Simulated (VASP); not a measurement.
Computed with PBEsol GGA, VASP's PBE PAW potentials (set 64) (plane waves; VASP).

VASP ran on this input.

**INCAR**
```
# general
SYSTEM  = CdI2
PREC    = Accurate
ENCUT   = 500
LREAL   = .FALSE.
LASPH   = .TRUE.

# electronic loop
EDIFF   = 1E-6
NELM    = 100
ALGO    = Normal
LMAXMIX = 4

# smearing
ISMEAR  = 0
SIGMA   = 0.05

# functional
GGA     = PS

# ions
IBRION  = 2
NSW     = 40
ISIF    = 3
EDIFFG  = -0.02
PSTRESS = 300

# output
LWAVE   = .FALSE.
LCHARG  = .FALSE.
```

**KPOINTS**
```
Automatic mesh
0
Gamma
7 7 4
0 0 0
```

**POSCAR**
```
CdI2
1
    1.8650838565    -3.2304225428     0.0000000000
    1.8650838565     3.2304225428     0.0000000000
    0.0000000000     0.0000000000     6.1170986651
Cd I
1 2
Direct
  0.0000000000   0.0000000000   0.0000000000
  0.3333330000   0.6666670000   0.2891284808
  0.6666670000   0.3333330000   0.7108715192
```

POTCAR, in this order: Cd I (PBE.64 set). Program: vasp_std.

Output of the run:

**OSZICAR**
```
...
DAV:  10    -0.503318606049E+01   -0.16729E-04   -0.13839E-04  1202   0.864E-02    0.633E-02
DAV:  11    -0.503318821103E+01   -0.21505E-05   -0.37448E-06  1181   0.171E-02    0.227E-02
DAV:  12    -0.503318945989E+01   -0.12489E-05   -0.11052E-06   815   0.808E-03    0.418E-03
DAV:  13    -0.503318939721E+01    0.62684E-07   -0.96717E-08   575   0.392E-03
   1 F= 0.87688686E+01 E0= 0.87688686E+01  d E =0.876887E+01
       N       E                     dE             d eps       ncg     rms          rms(c)
DAV:   1    -0.118722996942E+02   -0.68391E+01   -0.20784E+02  1164   0.161E+02    0.321E+01
DAV:   2    -0.241505457038E+01    0.94572E+01   -0.35717E+01  1036   0.101E+02    0.830E+00
DAV:   3    -0.157832623079E+01    0.83673E+00   -0.31002E+00  1005   0.149E+01    0.491E+00
DAV:   4    -0.140538581294E+01    0.17294E+00   -0.29973E-01  1039   0.266E+00    0.339E+00
DAV:   5    -0.136431240574E+01    0.41073E-01   -0.73144E-02  1237   0.225E+00    0.162E+00
DAV:   6    -0.136338764251E+01    0.92476E-03   -0.21604E-02  1077   0.977E-01    0.896E-01
DAV:   7    -0.136308789859E+01    0.29974E-03   -0.13207E-03  1050   0.260E-01    0.383E-01
DAV:   8    -0.136306699546E+01    0.20903E-04   -0.49385E-04  1086   0.247E-01    0.896E-02
DAV:   9    -0.136306963863E+01   -0.26432E-05   -0.56864E-05  1091   0.834E-02    0.288E-02
DAV:  10    -0.136306964157E+01   -0.29438E-08   -0.14196E-06   804   0.105E-02
   2 F= 0.96088647E+01 E0= 0.96088723E+01  d E =0.839996E+00
       N       E                     dE             d eps       ncg     rms          rms(c)
DAV:   1    -0.874101524313E+01   -0.73779E+01   -0.10650E+02  1072   0.138E+02    0.209E+01
DAV:   2    -0.510626942366E+01    0.36347E+01   -0.92837E+00   989   0.504E+01    0.110E+01
DAV:   3    -0.458603785001E+01    0.52023E+00   -0.76273E-01  1187   0.982E+00    0.933E+00
DAV:   4    -0.433220939053E+01    0.25383E+00   -0.43112E-01   995   0.513E+00    0.273E+00
DAV:   5    -0.432627138219E+01    0.59380E-02   -0.21524E-02  1127   0.126E+00    0.200E+00
DAV:   6    -0.432558807615E+01    0.68331E-03   -0.17419E-03  1112   0.442E-01    0.104E+00
DAV:   7    -0.432496283418E+01    0.62524E-03   -0.12072E-03  1105   0.408E-01    0.156E-01
DAV:   8    -0.432497928623E+01   -0.16452E-04   -0.18749E-04  1025   0.157E-01    0.429E-02
DAV:   9    -0.432497792961E+01    0.13566E-05   -0.55650E-06  1236   0.253E-02    0.454E-02
DAV:  10    -0.432497822975E+01   -0.30014E-06   -0.22867E-06   713   0.180E-02
   3 F= 0.86083150E+01 E0= 0.86083150E+01  d E =-.160554E+00
       N       E                     dE             d eps       ncg     rms          rms(c)
DAV:   1    -0.428446233463E+01    0.40516E-01   -0.44673E-02  1084   0.255E+00    0.329E-01
DAV:   2    -0.428274225266E+01    0.17201E-02   -0.43461E-03  1003   0.108E+00    0.144E-01
DAV:   3    -0.428250516423E+01    0.23709E-03   -0.54410E-04  1151   0.243E-01    0.118E-01
DAV:   4    -0.428246136754E+01    0.43797E-04   -0.12425E-04   968   0.787E-02    0.273E-02
DAV:   5    -0.428245829716E+01    0.30704E-05   -0.31755E-05  1103   0.883E-02    0.284E-02
DAV:   6    -0.428245864270E+01   -0.34554E-06   -0.25054E-06   744   0.134E-02
   4 F= 0.86077744E+01 E0= 0.86077744E+01  d E =-.161094E+00
       N       E                     dE             d eps       ncg     rms          rms(c)
DAV:   1    -0.426497756125E+01    0.17481E-01   -0.78391E-03  1070   0.107E+00    0.138E-01
DAV:   2    -0.426468556046E+01    0.29200E-03   -0.73556E-04  1003   0.444E-01    0.603E-02
DAV:   3    -0.426464538640E+01    0.40174E-04   -0.93153E-05  1141   0.101E-01    0.487E-02
DAV:   4    -0.426463928352E+01    0.61029E-05   -0.21207E-05   968   0.326E-02    0.116E-02
DAV:   5    -0.426463887065E+01    0.41287E-06   -0.54453E-06   989   0.367E-02
   5 F= 0.86077797E+01 E0= 0.86077797E+01  d E =-.161089E+00
       N       E                     dE             d eps       ncg     rms          rms(c)
DAV:   1    -0.422036871985E+01    0.44271E-01   -0.95528E-01   997   0.724E+00    0.915E-01
DAV:   2    -0.421503326258E+01    0.53355E-02   -0.39371E-02  1138   0.205E+00    0.326E-01
DAV:   3    -0.421326590882E+01    0.17674E-02   -0.30624E-03  1186   0.523E-01    0.193E-01
DAV:   4    -0.421295298483E+01    0.31292E-03   -0.55444E-04  1051   0.202E-01    0.882E-02
DAV:   5    -0.421295113786E+01    0.18470E-05   -0.50287E-05  1184   0.751E-02    0.390E-02
DAV:   6    -0.421295069621E+01    0.44165E-06   -0.94403E-06  1021   0.277E-02
   6 F= 0.85913708E+01 E0= 0.85913708E+01  d E =-.164088E-01
       N       E                     dE             d eps       ncg     rms          rms(c)
DAV:   1    -0.417608031089E+01    0.36871E-01   -0.37952E-01   998   0.458E+00    0.588E-01
DAV:   2    -0.417396069138E+01    0.21196E-02   -0.15708E-02  1113   0.132E+00    0.207E-01
DAV:   3    -0.417325767855E+01    0.70301E-03   -0.12243E-03  1200   0.332E-01    0.124E-01
DAV:   4    -0.417313273206E+01    0.12495E-03   -0.22457E-04  1022   0.128E-01    0.563E-02
DAV:   5    -0.417313233251E+01    0.39955E-06   -0.20528E-05  1184   0.487E-02    0.253E-02
DAV:   6    -0.417313215182E+01    0.18069E-06   -0.39714E-06   942   0.181E-02
   7 F= 0.85882561E+01 E0= 0.85882561E+01  d E =-.195235E-01
       N       E                     dE             d eps       ncg     rms          rms(c)
DAV:   1    -0.422487064294E+01   -0.51738E-01   -0.33734E-01  1072   0.491E+00    0.550E-01
DAV:   2    -0.422065499730E+01    0.42156E-02   -0.10378E-02  1015   0.145E+00    0.300E-01
DAV:   3    -0.421945845950E+01    0.11965E-02   -0.10908E-03  1187   0.318E-01    0.189E-01
DAV:   4    -0.421906980683E+01    0.38865E-03   -0.55718E-04  1068   0.218E-01    0.324E-02
DAV:   5    -0.421906958807E+01    0.21876E-06   -0.53350E-05  1060   0.862E-02    0.336E-02
DAV:   6    -0.421906954228E+01    0.45788E-07   -0.20754E-06   885   0.124E-02
   8 F= 0.85864411E+01 E0= 0.85864411E+01  d E =-.181505E-02
       N       E                     dE             d eps       ncg     rms          rms(c)
DAV:   1    -0.422486223370E+01   -0.57926E-02   -0.56224E-03  1080   0.629E-01    0.701E-02
DAV:   2    -0.422479506068E+01    0.67173E-04   -0.16236E-04  1023   0.179E-01    0.392E-02
DAV:   3    -0.422477466222E+01    0.20398E-04   -0.18105E-05  1195   0.406E-02    0.241E-02
DAV:   4    -0.422476795101E+01    0.67112E-05   -0.90070E-06  1075   0.275E-02    0.427E-03
DAV:   5    -0.422476790567E+01    0.45335E-07   -0.79828E-07   506   0.108E-02
   9 F= 0.85864115E+01 E0= 0.85864115E+01  d E =-.184466E-02
       N       E                     dE             d eps       ncg     rms          rms(c)
DAV:   1    -0.418555041999E+01    0.39218E-01   -0.16047E-01  1058   0.359E+00    0.439E-01
DAV:   2    -0.418261300715E+01    0.29374E-02   -0.73215E-03  1030   0.122E+00    0.201E-01
DAV:   3    -0.418198169738E+01    0.63131E-03   -0.92927E-04  1191   0.285E-01    0.137E-01
DAV:   4    -0.418181762666E+01    0.16407E-03   -0.24454E-04  1012   0.125E-01    0.422E-02
DAV:   5    -0.418181362553E+01    0.40011E-05   -0.24090E-05  1204   0.614E-02    0.262E-02
DAV:   6    -0.418181403121E+01   -0.40568E-06   -0.45808E-06   957   0.217E-02
  10 F= 0.85854977E+01 E0= 0.85854977E+01  d E =-.913761E-03
       N       E                     dE             d eps       ncg     rms          rms(c)
DAV:   1    -0.417367684962E+01    0.81368E-02   -0.57335E-03  1074   0.684E-01    0.839E-02
DAV:   2    -0.417357221962E+01    0.10463E-03   -0.26197E-04  1048   0.231E-01    0.372E-02
DAV:   3    -0.417355017499E+01    0.22045E-04   -0.32779E-05  1181   0.538E-02    0.258E-02
DAV:   4    -0.417354510778E+01    0.50672E-05   -0.87639E-06  1010   0.237E-02    0.821E-03
DAV:   5    -0.417354515295E+01   -0.45168E-07   -0.76510E-07   500   0.115E-02
  11 F= 0.85854694E+01 E0= 0.85854694E+01  d E =-.942120E-03
```

### OUTCAR
```
------------------------ aborting loop because EDIFF is reached ----------------------------------------
  FORCE on cell =-STRESS in cart. coord.  units (eV):
  Direction    XX          YY          ZZ          XY          YZ          ZX
  --------------------------------------------------------------------------------------
  Total       12.7486671     12.7487368     12.7565036      0.0000000      0.0000000      0.0000000
  in kB      299.7567030    299.7583426    299.9409622      0.0000000      0.0000000      0.0000000
  external PRESSURE =      -0.1813307 kB  Pullay stress =     300.0000000 kB
  volume of cell :       68.14
      direct lattice vectors                 reciprocal lattice vectors
     1.799194500 -3.116304810  0.000000000     0.277902139 -0.160446436  0.000000000
     1.799194500  3.116304810 -0.000000000     0.277902139  0.160446436  0.000000000
    -0.000000000 -0.000000000  6.076568794     0.000000000  0.000000000  0.164566556
  FREE ENERGIE OF THE ION-ELECTRON SYSTEM (eV)
  ---------------------------------------------------
  free  energy   TOTEN  =        -4.1735451530 eV

  energy  without entropy=       -4.1735451530  energy(sigma->0) =       -4.17354515
  enthalpy is  TOTEN    =         8.5854693712 eV   P V=       12.7590145241

 reached required accuracy - stopping structural energy minimisation
```
(Selected blocks of OUTCAR.)

CONTCAR:
```
CdI2
   1.00000000000000
     1.7991945001486094   -3.1163048097696673    0.0000000000000000
     1.7991945001486094    3.1163048097696673   -0.0000000000000000
    -0.0000000000000000   -0.0000000000000000    6.0765687937912807
  Cd              I
     1     2
Direct
     0.0000000000000000    0.0000000000000000    0.0000000000000000
     0.3333330000000032    0.6666669999999968    0.2943177560525725
     0.6666669999999968    0.3333330000000032    0.7056822439474275
```

Energy and stress use the plane-wave basis of the starting cell. Without a dispersion term in the relaxation, distances and binding between the weakly bound layers, chains or molecules are unreliable, and so is what depends on them.

The compound is CdI2 in the 1T layered structure. This run relaxes it under an external pressure of 30 GPa. Symmetry was kept, so distortions that lower it aren't found.
